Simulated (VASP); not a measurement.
These are LDA (Ceperley-Alder, Perdew-Zunger) with spin-orbit coupling, VASP's LDA PAW potentials (set 64) (plane waves; VASP 6.6.1) values and carry that method's errors.

The input files of a VASP run:

### KPOINTS
```
Automatic mesh
0
Gamma
5 5 5
0 0 0
```

File POSCAR:
```
CsCdCl3
1.0
  5.3202030000   0.0000000000   0.0000000000
  0.0000000000   5.3202030000   0.0000000000
  0.0000000000   0.0000000000   5.3202030000
Cs Cd Cl
1 1 3
Direct
  0.0000000000   0.0000000000   0.0000000000
  0.5000000000   0.5000000000   0.5000000000
  0.0000000000   0.5000000000   0.5000000000
  0.5000000000   0.0000000000   0.5000000000
  0.5000000000   0.5000000000   0.0000000000
```

**INCAR**
```
LASPH=.TRUE.   ! aspherical one-centre terms
LWAVE=.FALSE.
LSORBIT=.TRUE.
GGA_COMPAT=.FALSE.
LORBIT=11
LNONCOLLINEAR=.TRUE.
EDIFF=1E-6   ! SCF stop (eV)
LCHARG=.FALSE.
MAGMOM=15*0.0
ALGO=Normal   ! blocked Davidson
LREAL=.FALSE.   ! projection in real space or not
SIGMA=0.01
SYSTEM=CsCdCl3
ISMEAR=0
ISIF=2
LMAXMIX=4
PREC=Accurate
ENCUT=300
NELM=100   ! most electronic steps
```

POTCAR, in this order: Cs_sv Cd Cl (LDA.64 set). Program: vasp_ncl.

At this cut-off the stress carries a Pulay error, which pulls relaxed volumes low.

Q: Estimate the energy per atom (σ→0), pressure.

A: 
The energy per atom (σ→0) is -3.362 eV/atom and the pressure is -3.84 GPa.

**OSZICAR**
```
...
DAV:   8    -0.168142805470E+02    0.14788E-01   -0.15301E-01  1152   0.354E+00    0.126E+00
DAV:   9    -0.168116487486E+02    0.26318E-02   -0.55334E-03  1134   0.925E-01    0.354E-01
DAV:  10    -0.168113724345E+02    0.27631E-03   -0.11399E-02  1182   0.112E+00    0.209E-01
DAV:  11    -0.168110055883E+02    0.36685E-03   -0.24728E-03  1184   0.484E-01    0.436E-02
DAV:  12    -0.168110137486E+02   -0.81603E-05   -0.65955E-05  1140   0.488E-02    0.263E-02
DAV:  13    -0.168110080193E+02    0.57293E-05   -0.34889E-05  1256   0.604E-02    0.441E-03
DAV:  14    -0.168110081384E+02   -0.11905E-06   -0.15064E-06   924   0.709E-03
   1 F= -.16811008E+02 E0= -.16811008E+02  d E =-.392134E-24  mag=     0.0000    -0.0000    -0.0000
```

The structure comes from a computed database's CsCdCl3 entry (Pm-3m); how it stands against other phases isn't given here. The cell was not relaxed at this level. The run is one of a series of settings (GGA_COMPAT = .FALSE., LNONCOLLINEAR = .TRUE., LSORBIT = .TRUE., MAGMOM = 0.0 0.0 0.0 0.0 0.0 0.0 0.0 0.0 0.0 0.0 0.0 0.0 0.0 0.0 0.0, program vasp_ncl against the base run), some of them coarse on purpose.
